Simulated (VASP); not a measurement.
Output of a VASP run:

OUTCAR:
```
 ion  position               nearest neighbor table
   1  0.333  0.667  0.678-   7 2.20   7 2.20   7 2.20   6 2.28   5 2.54   5 2.54   5 2.54   2 3.57
                             2 3.57   2 3.57
   2  0.667  0.333  0.322-   6 2.20   6 2.20   6 2.20   7 2.28   4 2.54   4 2.54   4 2.54   1 3.57
                             1 3.57   1 3.57
   3  0.000  0.000  0.000-   4 1.22   5 1.22
   4  0.000  0.000  0.150-   3 1.22   2 2.54   2 2.54   2 2.54
   5  0.000  0.000  0.850-   3 1.22   1 2.54   1 2.54   1 2.54
   6  0.333  0.667  0.397-   2 2.20   2 2.20   2 2.20   1 2.28
   7  0.667  0.333  0.603-   1 2.20   1 2.20   1 2.20   2 2.28
  LATTYP: Found a hexagonal cell.
 ALAT       =     3.6693980000
 C/A-ratio  =     2.2084028497
 Subroutine PRICEL returns:
 Original cell was already a primitive cell.
 Subroutine GETGRP returns: Found 12 space group operations
The static configuration has the point symmetry D_3d.
The dynamic configuration has the point symmetry D_3d.
The overall configuration has the point symmetry D_3d.
 Subroutine INISYM returns: Found 12 space group operations
 Subroutine IBZKPT returns following result:
 Found     20 irreducible k-points:

 Following reciprocal coordinates:
            Coordinates               Weight
  0.000000  0.000000  0.000000      1.000000
  0.142857 -0.000000  0.000000      6.000000
  0.285714 -0.000000  0.000000      6.000000
  0.428571 -0.000000  0.000000      6.000000
  0.142857  0.142857  0.000000      6.000000
  0.285714  0.142857  0.000000     12.000000
  0.428571  0.142857  0.000000      6.000000
  0.285714  0.285714  0.000000      6.000000
  0.000000  0.000000  0.333333      2.000000
  0.142857 -0.000000  0.333333      6.000000
  0.000000  0.142857  0.333333      6.000000
  0.285714 -0.000000  0.333333      6.000000
  0.000000  0.285714  0.333333      6.000000
  0.428571 -0.000000  0.333333      6.000000
  0.000000  0.428571  0.333333      6.000000
  0.142857  0.142857  0.333333     12.000000
  0.285714  0.142857  0.333333     12.000000
 -0.142857  0.428571  0.333333     12.000000
  0.428571  0.142857  0.333333     12.000000
  0.285714  0.285714  0.333333     12.000000
   k-points           NKPTS =     20   k-points in BZ     NKDIM =     20   number of bands    NBANDS=     56
   number of dos      NEDOS =    301   number of ions     NIONS =      7
   total plane-waves  NPLWV =  31104
   dimension x,y,z NGX =    24 NGY =   24 NGZ =   54
   dimension x,y,z NGXF=    48 NGYF=   48 NGZF=  108
   ions per type =               2   1   2   2
   PREC   = accura    normal or accurate (medium, high low for compatibility)
   ISTART =      0    job   : 0-new  1-cont  2-samecut
   ICHARG =      2    charge: 1-file 2-atom 10-const
   ISPIN  =      1    spin polarized calculation?
   LNONCOLLINEAR =      T non collinear calculations
   LSORBIT =      T    spin-orbit coupling
   INIWAV =      1    electr: 0-lowe 1-rand  2-diag
   ENCUT  =  400.0 eV  29.40 Ry    5.42 a.u.   5.98  5.98 13.21*2*pi/ulx,y,z
   NELM   =    100;   NELMIN=  2; NELMDL= -5     # of ELM steps
   EDIFF  = 0.1E-05   stopping-criterion for ELM
   LREAL  =      F    real-space projection
   NLSPLINE    = F    spline interpolate recip. space projectors
   LMAXMIX     =    4 max onsite mixed and CHGCAR
   VOSKOWN=      0    Vosko Wilk Nusair interpolation
   EDIFFG = 0.1E-04   stopping-criterion for IOM
   NSW    =      0    number of steps for IOM
   NBLOCK =      1;   KBLOCK =      1    inner block; outer block
   IBRION =     -1    ionic relax: 0-MD 1-quasi-New 2-CG
   NFREE  =      0    steps in history (QN), initial steepest desc. (CG)
   ISIF   =      2    stress and relaxation
   ISYM   =      2    0-nonsym 1-usesym 2-fastsym
   TEIN   =    0.0    initial temperature
   TEBEG  =    0.0;   TEEND  =   0.0 temperature during run
   SMASS  =  -3.00    Nose mass-parameter (am)
   PSTRESS=    0.0 pullay stress
   NELECT =      48.0000    total number of electrons
   EFERMI =   0.00;   METHOD = LEGACY
   ISMEAR =     0;   SIGMA  =   0.01  broadening in eV -4-tet -1-fermi 0-gaus
   IALGO  =     38    algorithm
...
```

File OSZICAR:
```
       N       E                     dE             d eps       ncg     rms          rms(c)
DAV:   1     0.318292392183E+03    0.31829E+03   -0.21989E+04  2240   0.140E+03
DAV:   2    -0.480980975343E+02   -0.36639E+03   -0.35527E+03  2872   0.378E+02
DAV:   3    -0.747958243692E+02   -0.26698E+02   -0.26560E+02  2864   0.973E+01
DAV:   4    -0.766617342399E+02   -0.18659E+01   -0.18638E+01  3560   0.202E+01
DAV:   5    -0.767145060970E+02   -0.52772E-01   -0.52762E-01  2896   0.344E+00    0.528E+01
DAV:   6    -0.667422268079E+02    0.99723E+01   -0.43976E+01  2536   0.430E+01    0.480E+01
DAV:   7    -0.668573200774E+02   -0.11509E+00   -0.61897E+00  2992   0.136E+01    0.280E+01
DAV:   8    -0.668190707377E+02    0.38249E-01   -0.19078E+00  2720   0.800E+00    0.570E+00
DAV:   9    -0.667214201227E+02    0.97651E-01   -0.35333E-01  2672   0.366E+00    0.123E+00
DAV:  10    -0.667175923554E+02    0.38278E-02   -0.14749E-01  2912   0.207E+00    0.578E-01
DAV:  11    -0.667172608157E+02    0.33154E-03   -0.26740E-02  2608   0.962E-01    0.259E-01
DAV:  12    -0.667176078625E+02   -0.34705E-03   -0.32700E-03  2752   0.352E-01    0.122E-01
DAV:  13    -0.667177627248E+02   -0.15486E-03   -0.55569E-04  2952   0.143E-01    0.539E-02
DAV:  14    -0.667178290432E+02   -0.66318E-04   -0.19309E-04  2928   0.759E-02    0.328E-02
DAV:  15    -0.667178460720E+02   -0.17029E-04   -0.25226E-05  2968   0.284E-02    0.136E-02
DAV:  16    -0.667178480200E+02   -0.19480E-05   -0.13916E-05  2304   0.254E-02    0.528E-03
DAV:  17    -0.667178485192E+02   -0.49924E-06   -0.18240E-06  2032   0.904E-03
   1 F= -.66717849E+02 E0= -.66717849E+02  d E =-.933564-111  mag=     0.0000     0.0000     0.0000
```

**OUTCAR**
```
------------------------ aborting loop because EDIFF is reached ----------------------------------------
  FORCE on cell =-STRESS in cart. coord.  units (eV):
  Direction    XX          YY          ZZ          XY          YZ          ZX
  --------------------------------------------------------------------------------------
  Total       -1.6940445     -1.6940446      2.1696393      0.0000000     -0.0000000     -0.0000000
  in kB      -28.7238059    -28.7238080     36.7878768      0.0000000     -0.0000000     -0.0000000
  external PRESSURE =      -6.8865790 kB  Pullay stress =       0.0000000 kB
  volume of cell :       94.49
      direct lattice vectors                 reciprocal lattice vectors
     3.669398000  0.000000000  0.000000000     0.272524267  0.157341953  0.000000000
    -1.834699000  3.177792000  0.000000000     0.000000000  0.314683906  0.000000000
     0.000000000  0.000000000  8.103509000     0.000000000  0.000000000  0.123403331
 POSITION                                       TOTAL-FORCE (eV/Angst)
 -----------------------------------------------------------------------------------
     -0.00000      2.11853      5.49029        -0.000000      0.000000      0.050414
      1.83470      1.05926      2.61322         0.000000     -0.000000     -0.050414
      0.00000      0.00000      0.00000        -0.000000      0.000000      0.000000
      0.00000      0.00000      1.21674        -0.000000     -0.000000      1.616889
      0.00000      0.00000      6.88677        -0.000000      0.000000     -1.616889
     -0.00000      2.11853      3.21434        -0.000000     -0.000000      0.015247
      1.83470      1.05926      4.88917         0.000000      0.000000     -0.015247
 -----------------------------------------------------------------------------------
    total drift:                                0.000000     -0.000000      0.000000
  FREE ENERGIE OF THE ION-ELECTRON SYSTEM (eV)
  ---------------------------------------------------
  free  energy   TOTEN  =       -66.7178485192 eV

  energy  without entropy=      -66.7178485192  energy(sigma->0) =      -66.71784852

 total charge

# of ion       s       p       d       f       tot
--------------------------------------------------
    1        2.183   6.505   1.067   0.155   9.910
    2        2.183   6.505   1.067   0.155   9.910
    3        0.945   1.803   0.000   0.000   2.748
    4        1.267   2.597   0.000   0.000   3.864
    5        1.267   2.597   0.000   0.000   3.864
    6        1.583   3.525   0.000   0.000   5.108
    7        1.583   3.525   0.000   0.000   5.108
--------------------------------------------------
tot         11.012  27.057   2.134   0.311  40.513

 magnetization (x)

# of ion       s       p       d       f       tot
--------------------------------------------------
    1        0.000  -0.000   0.000   0.000  -0.000
    2        0.000  -0.000  -0.000   0.000  -0.000
    3        0.000  -0.000   0.000   0.000  -0.000
    4        0.000   0.000   0.000   0.000   0.000
    5        0.000   0.000   0.000   0.000   0.000
    6        0.000   0.000   0.000   0.000   0.000
    7        0.000   0.000   0.000   0.000   0.000
--------------------------------------------------
tot          0.000  -0.000  -0.000   0.000  -0.000

 magnetization (y)

# of ion       s       p       d       f       tot
--------------------------------------------------
    1        0.000   0.000   0.000   0.000   0.000
    2        0.000   0.000   0.000   0.000   0.000
    3       -0.000   0.000   0.000   0.000  -0.000
    4       -0.000  -0.000   0.000   0.000  -0.000
    5       -0.000   0.000   0.000   0.000  -0.000
    6        0.000   0.000   0.000   0.000   0.000
    7        0.000   0.000   0.000   0.000   0.000
--------------------------------------------------
tot         -0.000   0.000   0.000   0.000  -0.000
...
```
(Selected blocks of OUTCAR.)

### POSCAR
```
Y2C(NO)2
1
    3.6693980000     0.0000000000     0.0000000000
   -1.8346990000     3.1777920000     0.0000000000
    0.0000000000     0.0000000000     8.1035090000
Y C N O
2 1 2 2
Direct
  0.3333330000   0.6666670000   0.6775200000
  0.6666670000   0.3333330000   0.3224800000
  0.0000000000   0.0000000000   0.0000000000
  0.0000000000   0.0000000000   0.1501500000
  0.0000000000   0.0000000000   0.8498500000
  0.3333330000   0.6666670000   0.3966600000
  0.6666670000   0.3333330000   0.6033400000
```

**Question.** Write an INCAR and KPOINTS that could have produced this output.

**Answer.** One answer among several that fit: the input of the run itself, PBEsol GGA with spin-orbit coupling, plane waves, VASP's PBE PAW potentials (set 64).

KPOINTS:
```
Automatic mesh
0
Gamma
7 7 3
0 0 0
```

INCAR:
```
SYSTEM = Y2C(NO)2
PREC = Accurate
ENCUT = 400
EDIFF = 1E-6
NELM = 100
ALGO = Normal
LREAL = .FALSE.
LASPH = .TRUE.
ISMEAR = 0
SIGMA = 0.01
GGA = PS
LMAXMIX = 4
LWAVE = .FALSE.
LCHARG = .FALSE.
ISIF = 2
LSORBIT = .TRUE.
LNONCOLLINEAR = .TRUE.
MAGMOM = 0.0 0.0 0.0 0.0 0.0 0.0 0.0 0.0 0.0 0.0 0.0 0.0 0.0 0.0 0.0 0.0 0.0 0.0 0.0 0.0 0.0
GGA_COMPAT = .FALSE.
LORBIT = 11
```

POTCAR, in this order: Y_sv C N O (PBE.64 set). Program: vasp_ncl.

At this cut-off the stress carries a Pulay error, which pulls relaxed volumes low.

The structure comes from a computed database's Y2CN2O2 entry; how it stands against other phases isn't given here. The cell was not relaxed at this level. The run is one of a series of settings (GGA_COMPAT = .FALSE., LNONCOLLINEAR = .TRUE., LSORBIT = .TRUE., MAGMOM = 0.0 0.0 0.0 0.0 0.0 0.0 0.0 0.0 0.0 0.0 0.0 0.0 0.0 0.0 0.0 0.0 0.0 0.0 0.0 0.0 0.0, program vasp_ncl against the base run), some of them coarse on purpose.
